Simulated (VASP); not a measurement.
A convergence study with VASP on MoSi$_{2}$: one setting is varied, all else stays as given below, so the limit is that of these other settings.

```
MoSi2
1.0
    3.19395     0.00000     0.00000
    0.00000     3.19395     0.00000
    0.00000     0.00000    20.48291
Si Mo
4 2
Direct
  0.50000   0.50000   0.65825
  0.00000   0.00000   0.34175
  0.00000   0.00000   0.46759
  0.50000   0.50000   0.53241
  0.00000   0.00000   0.59533
  0.50000   0.50000   0.40466
```

Computed with PBE GGA, VASP's PBE PAW potentials (set 64) (plane waves; VASP). The tightest run used: 600 eV cut-off, 9×9×1 Γ-centred mesh, Gaussian smearing of 0.10 eV, potentials Si Mo_sv.

Q: The settings run are ENCUT = 150; ENCUT = 180; ENCUT = 210; ENCUT = 255; ENCUT = 360; ENCUT = 450; ENCUT = 600. From which on does the energy per atom stay within 0.01 eV/atom of the tightest run?

A: From ENCUT = 360 on: it is off by 0.0019 there and by no more than 0.01 in any finer run, while ENCUT = 255 is off by 0.0126.
| setting | E (eV/atom) | largest force (eV/Å) | plane waves | difference judged (eV/atom) |
|---|---|---|---|---|
| ENCUT = 150 | -6.1261 | 0.673 | 888 | 1.1310 |
| ENCUT = 180 | -7.0225 | 0.264 | 1164 | 0.2345 |
| ENCUT = 210 | -7.1935 | 0.209 | 1477 | 0.0636 |
| ENCUT = 255 | -7.2445 | 0.260 | 1956 | 0.0126 |
| ENCUT = 360 | -7.2552 | 0.288 | 3270 | 0.0019 |
| ENCUT = 450 | -7.2569 | 0.291 | 4575 | 0.0002 |
| ENCUT = 600 | -7.2571 | 0.292 | 7001 | 0.0000 |

Left out are rungs that failed or repeat a setting and relaxations that didn't move; long series are thinned to 24 rows.

The cell is a generated slab with vacuum. Its layers run Si–Mo–Si–Si–Mo–Si, as in a (001) cut of the known tetragonal MoSi2 crystal, where Mo layers are kept apart by two Si layers.
